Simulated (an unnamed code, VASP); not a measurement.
# ZrSe2: VASP beside the unnamed code

Wanted: the spread between two codes on one cell, functional and k mesh. The cell is taken from a series of runs on this material, whose earlier steps may have relaxed, scaled, displaced or heated it; both programs get it as it stands.

Calculated with the unnamed code; plane waves, with VASP 6.6.1 beside it; PBE.

## 1. Starting point

The cell holds 3 atoms: 1 Zr and 2 Se. Its edges and angles: a = 3.799 Å, b = 3.799 Å, c = 29.927 Å, α = 90.0°, β = 90.0°, γ = 120.0°. Vacuum lies along c.

## 2. The unnamed code: zone-centre phonons, PBE, pair 1

The unnamed code runs on its PAW soft_1 files.

Second derivatives magnify differences that forces hide, and they need a tight electronic threshold.

Input file input.yaml:

```yaml
crystal:
  lattice:
    - [3.7988919932, 0.0, 0.0]
    - [-1.8994459966, 3.2899369724, 0.0]
    - [0.0, 0.0, 29.9272]
  atoms:
    - { symbol: Zr, position: [0.0, 0.0, 0.3341441899] }
    - { symbol: Se, position: [0.3333333333, 0.6666666667, 0.3870153633] }
    - { symbol: Se, position: [0.6666666667, 0.3333333333, 0.2812730165] }
  periodic: [true, true, false]
kpoints:
  mp_grid: { grid: [12, 12, 1] }
hamiltonian:
  xc: pbe
  pseudopotentials: { kind: paw, paw: { folder: soft_1 } }
scf:
  occupations: { method: fixed }
output:
  eigenvalues: true
phonons:
  method: dfpt
```

Command:

```console
$ dft run input.yaml --threads 4 --pin off --max-ram 16384MiB --backend cpu --events-out ev --progress --plain --runs-dir out
```

Numbers of over 12 decimals in the logs are rounded to 6 here.

Log:

```text
Warning: crystal.symmetry: narrowed to the stabiliser of the run's FFT grids — unitary ops 12 → 6. A phonons.method: dfpt run fills in the rows of the dynamical matrix that it does not solve by its symmetry operations, which is exact only for operations that map its FFT grids onto themselves: filled in by any other, the frequencies could depend on the order in which like atoms are typed, or, by more than the grids' own error, on where the crystal sits among the grids' points. Excluded: 6 operations. The run can therefore solve more perturbations, solve them on more k-points, or both, and cost more. [rest of the remark cut]
Engine: dft, x86_64-unknown-linux-gnu
Pseudopotentials: kind: paw
Pseudopotential: Zr, paw, valence charge 12, recommended cutoff 420 eV (normal), soft_1/Zr.paw
Pseudopotential: Se, paw, valence charge 16, recommended cutoff 420 eV (normal), soft_1/Se.paw
Functional definition: PBE
  parameter kappa = 0.804
  parameter beta = 0.066725
  exchange = pbe_x(kappa = kappa, mu = beta*pi^2/3)
  correlation = pbe_c(beta = beta)
Crystal: 3 atoms, lattice volume = 374.034 Å³
Basis set: ecut = 420 eV, 7301 PW (Γ), exchange–correlation on 54×54×432 points (8 copies of the dense FFT grid, shifted against one another)
Bands: 27, of which v1, the nominal top of the filled ones, is band 22 counted from 1 (21 counted from 0)
Symmetry: 12 space group operations
k-points: 43 of 144 (irreducible under 2 space group operations, time reversal used)
Non-local potential: Zr, projectors of the file, l = 0: 3, l = 1: 2, l = 2: 2, l = 3: 1
Non-local potential: Se, projectors of the file, l = 0: 2, l = 1: 2, l = 2: 3, l = 3: 1
PAW form: soft (Blöchl's): semilocal exchange-correlation on the pseudo side does not see the compensation charge
PAW one-centre angular grid: Zr, 590 points (default); XC on 64 Gauss nodes
PAW one-centre angular grid: Se, 590 points (default); XC on 64 Gauss nodes
Initial density: superposition of atomic densities (neutral atoms: chi_scale 0, normalization atom)
Initial wavefunctions: pseudopotential atomic-orbital guess
Functional: x = pbe(κ = 0.804, μ = 0.219515), c = pbe(β = 0.066725)
SCF iter   1: F=—  HF=-15126.603773 eV  |F-HF|=—  |Δ(HF+E_count)|=         —  Δρ=1.75e-2  dr2=1.80e0  ethr=3.10e-3  ⟨swp⟩=6.9  Hψ=5089  notcnv=0  defer=122
preconditioner: auto → Resta (q_TF=auto, 1.910 Å⁻¹)  ε∞=1.8  [insulator: Δε(μ)=1.132 eV  Ē_g=8.332 eV  n_scr=18 (ndim 8)  ℏωp=7.7 eV  f_vac=0.764  ε∞_Penn≈1.8  vacuum switching on, ρ_ref=5.0e-3 e/Å³]
SCF iter   2: F=—  HF=-15126.157149 eV  |F-HF|=—  |Δ(HF+E_count)|=   4.47e-1  Δρ=7.54e-3  dr2=3.91e-1  ethr=3.10e-3  ⟨swp⟩=4.1  Hψ=2471  notcnv=0  defer=124
SCF iter   3: F=—  HF=-15126.122784 eV  |F-HF|=—  |Δ(HF+E_count)|=   3.44e-2  Δρ=4.85e-3  dr2=1.47e-1  ethr=8.89e-4  ⟨swp⟩=3.4  Hψ=1756  notcnv=0  defer=127
SCF iter   4: F=—  HF=-15126.105200 eV  |F-HF|=—  |Δ(HF+E_count)|=   1.76e-2  Δρ=1.84e-3  dr2=8.45e-3  ethr=3.35e-4  ⟨swp⟩=3.3  Hψ=1846  notcnv=0  defer=129
SCF iter   5: F=—  HF=-15126.106709 eV  |F-HF|=—  |Δ(HF+E_count)|=   1.51e-3  Δρ=2.46e-4  dr2=1.64e-4  ethr=1.92e-5  ⟨swp⟩=3.1  Hψ=2313  notcnv=0  defer=129
SCF iter   6: F=—  HF=-15126.106765 eV  |F-HF|=—  |Δ(HF+E_count)|=   5.57e-5  Δρ=6.56e-5  dr2=9.87e-6  ethr=3.72e-7  ⟨swp⟩=3.5  Hψ=2302  notcnv=0  defer=128
SCF iter   7: F=—  HF=-15126.106770 eV  |F-HF|=—  |Δ(HF+E_count)|=   5.56e-6  Δρ=1.45e-5  dr2=1.25e-6  ethr=2.24e-8  ⟨swp⟩=3.4  Hψ=2252  notcnv=0  defer=124
SCF iter   8: F=—  HF=-15126.106842 eV  |F-HF|=—  |Δ(HF+E_count)|=   7.16e-5  Δρ=1.38e-6  dr2=4.29e-9  ethr=2.84e-9  ⟨swp⟩=3.7  Hψ=2417  notcnv=0  defer=120
SCF iter   9: F=—  HF=-15126.106842 eV  |F-HF|=—  |Δ(HF+E_count)|=   8.67e-9  Δρ=2.62e-7  dr2=5.87e-10  ethr=9.75e-12  ⟨swp⟩=3.7  Hψ=2527  notcnv=0  defer=120
SCF iter  10: F=-15126.106842 eV  HF=-15126.106842 eV  |F-HF|=8.73e-11  |Δ(HF+E_count)|=  3.24e-10  Δρ=4.88e-8  dr2=9.30e-12  ethr=1.00e-12  ⟨swp⟩=24.1  Hψ=10551  notcnv=0
SCF 1 converged in 10 iterations: F = -15126.106842 eV  dr2 = 9.30e-12
  greatest PAW one-centre occupation: 1.000 electrons in one spin orbital (limit 2), on the Se atom at site 2 (counted from 0), in its partial waves of l = 2
DFPT response loops at Γ: preconditioner auto → none (the input reference at scf.mixing.eps_inf says where Resta's filter doesn't serve); β = 0.50; Broyden in place of MSR1
SCF converged after 10 iterations
Free energy (F): -15126.106842 eV
Harris-Foulkes:  -15126.106842 eV  (|F-HF|=8.73e-11)
Internal energy: -15126.106842 eV  (E = F + TS)
E sigma→0 (E₀):  -15126.106842 eV
Fermi energy:    -5.623202 eV
--- Per-component energies (eV) ---
  E_band       = -1523.715713
  E_kinetic    = 536.121178
  E_local      = -87821.667880  (includes V_loc(G=0)·N_el)
  E_nonlocal   = -636.209198
  E_hartree    = 43615.893289
  E_xc         = -325.397987
  E_vxc        = -364.053008  (∫ρ·V_xc dr)
  E_paw        = -7223.317681  (= ΣΔE_a)
  E_vpaw       = -469.693028  (= ΣTr[D̂ρ^β])
  E_aug_tail   = -0.000791  (compensation charges beyond the density's cutoff)
  E_ewald      = 36728.472228
  E_smearing   = -0.000000  (= −TS)
  E_closure    = -0.000000  (closes the sum)
  Σ components = -15126.106842   (vs F -15126.106842, Δ=0.00e0)
--- Band table (eV; the first three rows and the last of 43) ---
  k-point 0: bands = [... 18 lower, -8.1031, -6.7320, -5.6232, -5.6232, -4.4946, -4.4946, -3.9084, -1.1383, ... 1 higher]
  k-point 1: bands = [... 18 lower, -8.0695, -6.5474, -6.1955, -5.8740, -4.4215, -4.2203, -3.7489, -1.5822, ... 1 higher]
  k-point 2: bands = [... 18 lower, -7.9910, -7.1983, -6.3199, -6.2763, -4.5329, -3.7644, -3.4319, -2.0227, ... 1 higher]
  k-point 42: bands = [... 18 lower, -8.2130, -7.9049, -7.8968, -7.0567, -3.9471, -3.5196, -2.8687, -1.7804, ... 1 higher]
--- Phonons (Γ-DFPT): 6 representative perturbations + reference, on 43 of 144 k-points (Σ response iterations 30) ---
  ASR residual: 1.173e-4 → 0.000e0 eV/Å²; symmetrization residual: 2.932e-5 eV/Å²
  The last average, over the group as it would stand without the narrowing to the FFT grids, took up to 2.279e-6 eV/Å² of the zone centre's force constants
  ASR residual per site (eV/Å²): 1.17e-4 2.26e-5 2.82e-5
  Γ frequencies (cm⁻¹): 0.00 0.00 0.00 97.19 97.19 139.42 139.42 183.27 249.03
  non-analytic LO–TO correction: not included (Born effective charges unavailable; polar crystals: no LO–TO splitting at Γ)
```

Wall time 36 s (4 threads of AMD EPYC 9R45 (Zen 5), shared host); peak memory 1.9 GiB.

## 3. VASP: zone-centre phonons, PBE, pair 1

The same cell, functional and mesh now go to VASP, with its own data sets.

Lines of VASP's logs that name or quote its potential files are left out.

Input file INCAR:

```
SYSTEM = ZrSe2
PREC = Accurate
ENCUT = 500
EDIFF = 1E-08
NELM = 120
ISMEAR = 0
SIGMA = 0.01
LREAL = .FALSE.
ALGO = Normal
GGA = PE
NBANDS = 18
LASPH = .TRUE.
LORBIT = 11
LWAVE = .FALSE.
LCHARG = .FALSE.
ISIF = 2
IBRION = 8
GGA_COMPAT = .FALSE.
EFERMI = MIDGAP
NELMDL = -8
KPAR = 2
```

Input file POSCAR:

```
ZrSe2
1.0
    3.7988919932      0.0000000000      0.0000000000
   -1.8994459966      3.2899369724      0.0000000000
    0.0000000000      0.0000000000     29.9272000000
Zr Se
1 2
Direct
    0.0000000000      0.0000000000      0.3341441899
    0.3333333333      0.6666666667      0.3870153633
    0.6666666667      0.3333333333      0.2812730165
```

Input file KPOINTS:

```
Automatic mesh
0
Gamma
12 12 1
0 0 0
```

Potentials, in the order of the species: Zr_sv and Se (PBE family, release 64).

Command:

```console
$ mpirun -np 2 vasp_std
```

Log:

```text
[banner, memory and clock lines left out]
running    2 mpi-ranks, on    1 nodes
 distrk:  each k-point on    1 cores,    2 groups
 distr:  one band on    1 cores,    1 groups

 POSCAR found type information on POSCAR ZrSe
 POSCAR found :  2 types and       3 ions
 LDA part: xc-table for (Slater+PW92), standard interpolation
 POSCAR, INCAR and KPOINTS ok, starting setup
 FFT: planning ... GRIDC
 FFT: planning ... GRID_SOFT
 FFT: planning ... GRID
 WAVECAR not read
 entering main loop
       N       E                     dE             d eps       ncg     rms          rms(c)
DAV:   1     0.182867681830E+03    0.18287E+03   -0.92736E+03   844   0.919E+02
DAV:   2     0.118428937057E+01   -0.18168E+03   -0.17758E+03   946   0.214E+02
DAV:   3    -0.200416535512E+02   -0.21226E+02   -0.21169E+02  1162   0.715E+01
DAV:   4    -0.212775650322E+02   -0.12359E+01   -0.12345E+01  1086   0.126E+01
DAV:   5    -0.212996174733E+02   -0.22052E-01   -0.22038E-01  1064   0.199E+00
DAV:   6    -0.213000586949E+02   -0.44122E-03   -0.44115E-03  1048   0.247E-01
DAV:   7    -0.213000659222E+02   -0.72273E-05   -0.72268E-05   992   0.318E-02
DAV:   8    -0.213000662716E+02   -0.34944E-06   -0.34926E-06  1088   0.518E-03    0.127E+01
DAV:   9    -0.196572266879E+02    0.16428E+01   -0.59385E+00   730   0.130E+01    0.506E+00
DAV:  10    -0.195985141806E+02    0.58713E-01   -0.53775E-01   972   0.395E+00    0.208E+00
DAV:  11    -0.195964685502E+02    0.20456E-02   -0.76570E-02   886   0.163E+00    0.461E-01
DAV:  12    -0.195953919848E+02    0.10766E-02   -0.80030E-03   974   0.637E-01    0.205E-01
DAV:  13    -0.195945868212E+02    0.80516E-03   -0.11835E-03  1030   0.241E-01    0.820E-02
DAV:  14    -0.195944476710E+02    0.13915E-03   -0.63794E-05  1000   0.436E-02    0.283E-02
[...]
DAV:  21    -0.195948452773E+02   -0.13530E-04   -0.50988E-07   842   0.169E-03    0.418E-04
DAV:  22    -0.195948527266E+02   -0.74493E-05   -0.29344E-07   858   0.120E-03    0.360E-04
DAV:  23    -0.195948579105E+02   -0.51839E-05   -0.17889E-07   862   0.953E-04    0.153E-04
DAV:  24    -0.195948590455E+02   -0.11350E-05   -0.12714E-08   792   0.303E-04    0.146E-04
DAV:  25    -0.195948596355E+02   -0.59005E-06   -0.33534E-09   718   0.175E-04    0.234E-05
DAV:  26    -0.195948597313E+02   -0.95783E-07    0.10113E-09   664   0.603E-05    0.379E-05
DAV:  27    -0.195948597752E+02   -0.43900E-07    0.11524E-09   574   0.436E-05    0.257E-06
DAV:  28    -0.195948597794E+02   -0.42037E-08    0.14030E-09   542   0.152E-05
   1 F= -.19594860E+02 E0= -.19594860E+02  d E =0.000000E+00
 Linear response reoptimize wavefunctions to high precision
DAV:   1    -0.195948597817E+02   -0.22583E-08    0.14109E-09   590   0.874E-06
DAV:   2    -0.195948597816E+02    0.25466E-10    0.14236E-09   456   0.289E-06
DAV:   3    -0.195948597816E+02    0.16371E-10    0.14191E-09   442   0.155E-06
 Linear response DOF=           4
 Linear response progress:
  Degree of freedom:   1/  4
       N       E                     dE             d eps       ncg     rms          rms(c)
RMM:   1    -0.714719534212E+00   -0.71472E+00    0.31349E+00  1735   0.147E+01
RMM:   2    -0.665146532748E+00    0.49573E-01   -0.21190E-01  2479   0.278E+00    0.217E-01
RMM:   3    -0.667542874375E+00   -0.23963E-02   -0.37856E-02  2902   0.856E-01    0.868E-02
RMM:   4    -0.670053046571E+00   -0.25102E-02   -0.82655E-03  3645   0.302E-01    0.549E-02
RMM:   5    -0.670404295210E+00   -0.35125E-03   -0.60307E-04  3590   0.100E-01    0.186E-02
RMM:   6    -0.670369632473E+00    0.34663E-04   -0.10959E-04  3749   0.494E-02    0.393E-03
RMM:   7    -0.670357568788E+00    0.12064E-04   -0.38312E-05  3901   0.266E-02    0.166E-03
RMM:   8    -0.670362969421E+00   -0.54006E-05   -0.21623E-05  4033   0.160E-02    0.114E-03
RMM:   9    -0.670372343608E+00   -0.93742E-05   -0.14848E-05  3935   0.107E-02    0.181E-04
RMM:  10    -0.670372580616E+00   -0.23701E-06   -0.11093E-05  4058   0.746E-03    0.203E-04
RMM:  11    -0.670372411637E+00    0.16898E-06   -0.10479E-05  4048   0.573E-03    0.327E-04
RMM:  12    -0.670372643146E+00   -0.23151E-06   -0.70033E-06  3955   0.462E-03    0.271E-04
RMM:  13    -0.670373742287E+00   -0.10991E-05   -0.62611E-06  4056   0.383E-03    0.284E-04
RMM:  14    -0.670374419682E+00   -0.67740E-06   -0.46786E-06  4032   0.324E-03    0.276E-04
 first order change of Fermi-energy   0.35953E-03
 force on displaced ion       1 direction 1 :  -2.163   0.000   0.000
 Linear response progress:
  Degree of freedom:   2/  4
       N       E                     dE             d eps       ncg     rms          rms(c)
RMM:   1    -0.855567369180E+00   -0.85557E+00    0.34707E+00   762   0.153E+01
RMM:   2    -0.808814386285E+00    0.46753E-01   -0.16859E-01  1101   0.244E+00    0.229E-01
RMM:   3    -0.810934189060E+00   -0.21198E-02   -0.41823E-02  1331   0.779E-01    0.985E-02
RMM:   4    -0.814216336640E+00   -0.32821E-02   -0.11271E-02  1546   0.288E-01    0.703E-02
RMM:   5    -0.814590616402E+00   -0.37428E-03   -0.46009E-04  1627   0.750E-02    0.477E-02
RMM:   6    -0.814663938202E+00   -0.73322E-04   -0.12489E-04  1390   0.590E-02    0.132E-02
RMM:   7    -0.814671602291E+00   -0.76641E-05   -0.35969E-05  1647   0.233E-02    0.552E-03
RMM:   8    -0.814681900799E+00   -0.10299E-04   -0.78584E-06  1696   0.159E-02    0.267E-03
RMM:   9    -0.814687608790E+00   -0.57080E-05   -0.17910E-05  1675   0.819E-03    0.189E-03
RMM:  10    -0.814684583879E+00    0.30249E-05   -0.10379E-05  1668   0.559E-03    0.555E-04
RMM:  11    -0.814678301617E+00    0.62823E-05   -0.18342E-05  1662   0.419E-03    0.174E-04
RMM:  12    -0.814678493961E+00   -0.19234E-06   -0.17563E-05  1758   0.319E-03    0.326E-04
RMM:  13    -0.814678977901E+00   -0.48394E-06   -0.15656E-05  1682   0.268E-03    0.759E-05
RMM:  14    -0.814677906182E+00    0.10717E-05   -0.11309E-05  1688   0.226E-03    0.382E-05
RMM:  15    -0.814676816962E+00    0.10892E-05   -0.11068E-05  1663   0.202E-03    0.173E-05
RMM:  16    -0.814676695154E+00    0.12181E-06   -0.10467E-05  1779   0.180E-03    0.477E-05
RMM:  17    -0.814675875962E+00    0.81919E-06   -0.93541E-06  1563   0.164E-03    0.224E-05
RMM:  18    -0.814675521926E+00    0.35404E-06   -0.85892E-06  1670   0.148E-03    0.278E-05
RMM:  19    -0.814675111693E+00    0.41023E-06   -0.73299E-06  1673   0.136E-03    0.374E-05
RMM:  20    -0.814675531062E+00   -0.41937E-06   -0.84532E-06  1550   0.125E-03    0.877E-05
RMM:  21    -0.814674790086E+00    0.74098E-06   -0.84695E-06  1470   0.117E-03    0.693E-05
RMM:  22    -0.814674415691E+00    0.37439E-06   -0.79778E-06  1568   0.107E-03    0.699E-05
RMM:  23    -0.814674204077E+00    0.21161E-06   -0.77310E-06  1652   0.980E-04    0.782E-05
 first order change of Fermi-energy   0.89860E-03
 force on displaced ion       1 direction 3 :   0.000   0.000 -13.207
 Linear response progress:
  Degree of freedom:   3/  4
       N       E                     dE             d eps       ncg     rms          rms(c)
RMM:   1    -0.863829777086E-01   -0.86383E-01   -0.16552E-02  6830   0.130E+00
RMM:   2    -0.796520322614E-01    0.67309E-02   -0.76353E-03  5238   0.394E-01    0.913E-02
RMM:   3    -0.800444902112E-01   -0.39246E-03   -0.10802E-03  5728   0.134E-01    0.529E-02
RMM:   4    -0.805367950548E-01   -0.49230E-03   -0.34322E-04  5621   0.840E-02    0.107E-02
RMM:   5    -0.805451484010E-01   -0.83533E-05   -0.11715E-04  6293   0.347E-02    0.621E-03
RMM:   6    -0.805517198180E-01   -0.65714E-05   -0.24128E-05  6499   0.148E-02    0.324E-03
RMM:   7    -0.805657954854E-01   -0.14076E-04   -0.36513E-06  6683   0.710E-03    0.207E-03
RMM:   8    -0.805686404306E-01   -0.28449E-05   -0.88906E-06  6784   0.374E-03    0.503E-04
RMM:   9    -0.805718910534E-01   -0.32506E-05    0.56272E-06  6850   0.191E-03    0.259E-04
RMM:  10    -0.805712195443E-01    0.67151E-06   -0.13443E-06  7100   0.957E-04    0.965E-05
RMM:  11    -0.805714299399E-01   -0.21040E-06    0.15940E-06  7043   0.508E-04    0.658E-05
RMM:  12    -0.805713394750E-01    0.90465E-07   -0.54386E-07  7117   0.281E-04    0.289E-05
RMM:  13    -0.805713609959E-01   -0.21521E-07    0.42690E-07  6995   0.159E-04    0.176E-05
RMM:  14    -0.805713838117E-01   -0.22816E-07   -0.21258E-07  7125   0.970E-05    0.105E-05
RMM:  15    -0.805714250264E-01   -0.41215E-07    0.13709E-07  6940   0.649E-05    0.842E-06
RMM:  16    -0.805714344162E-01   -0.93898E-08    0.33652E-09  7191   0.448E-05    0.493E-06
 first order change of Fermi-energy   0.82849E-01
 force on displaced ion       2 direction 1 :  -3.350   0.000   0.001
 Linear response progress:
  Degree of freedom:   4/  4
       N       E                     dE             d eps       ncg     rms          rms(c)
RMM:   1    -0.123148083643E+00   -0.12315E+00   -0.82897E-03  1714   0.129E+00
RMM:   2    -0.115640807639E+00    0.75073E-02   -0.67824E-03  1326   0.385E-01    0.150E-01
RMM:   3    -0.115708140450E+00   -0.67333E-04   -0.74942E-04  1354   0.134E-01    0.103E-01
RMM:   4    -0.115842055704E+00   -0.13392E-03   -0.28819E-04  1487   0.695E-02    0.312E-02
RMM:   5    -0.115889862104E+00   -0.47806E-04   -0.85565E-05  1579   0.361E-02    0.874E-03
RMM:   6    -0.115867056802E+00    0.22805E-04   -0.25297E-05  1640   0.173E-02    0.456E-03
RMM:   7    -0.115858300365E+00    0.87564E-05   -0.61080E-06  1599   0.930E-03    0.111E-03
RMM:   8    -0.115859138248E+00   -0.83788E-06   -0.26660E-06  1683   0.457E-03    0.593E-04
RMM:   9    -0.115859439316E+00   -0.30107E-06   -0.92973E-07  1660   0.233E-03    0.227E-04
RMM:  10    -0.115859369210E+00    0.70105E-07    0.54510E-06  1709   0.122E-03    0.104E-04
RMM:  11    -0.115858755106E+00    0.61410E-06    0.55941E-07  1652   0.680E-04    0.616E-05
RMM:  12    -0.115858496650E+00    0.25846E-06    0.77893E-07  1616   0.430E-04    0.533E-05
RMM:  13    -0.115858388544E+00    0.10811E-06    0.38309E-07  1654   0.269E-04    0.288E-05
RMM:  14    -0.115858427964E+00   -0.39420E-07    0.26651E-07  1633   0.162E-04    0.195E-05
RMM:  15    -0.115858445468E+00   -0.17504E-07    0.60429E-08  1642   0.111E-04    0.853E-06
RMM:  16    -0.115858479631E+00   -0.34163E-07   -0.35713E-07  1676   0.740E-05    0.508E-06
RMM:  17    -0.115858510858E+00   -0.31227E-07   -0.17714E-08  1654   0.520E-05    0.356E-06
RMM:  18    -0.115858523496E+00   -0.12638E-07   -0.11214E-07  1545   0.429E-05    0.131E-06
RMM:  19    -0.115858526379E+00   -0.28834E-08    0.59969E-08  1653   0.342E-05    0.899E-07
 first order change of Fermi-energy  -0.14087E+00
 force on displaced ion       2 direction 3 :   0.000   0.000  -8.199
 Linear response finished
```

[end of part 1 of 2]

[Lines on the potential files, build, host, timing and source positions are cut from VASP's logs without a mark.]

[Logs are printed without paths, hosts, clocks, repeated set-up lines and the standing remarks that a program may print on its own settings, such as how far it seeks lower states.]

[Hosts, paths, dates, database ids (printed as entryN), source tags and the programs' standing remarks are cut or masked in the printed files.]

[VASP runs that did not converge can be left out without a line of their own.]
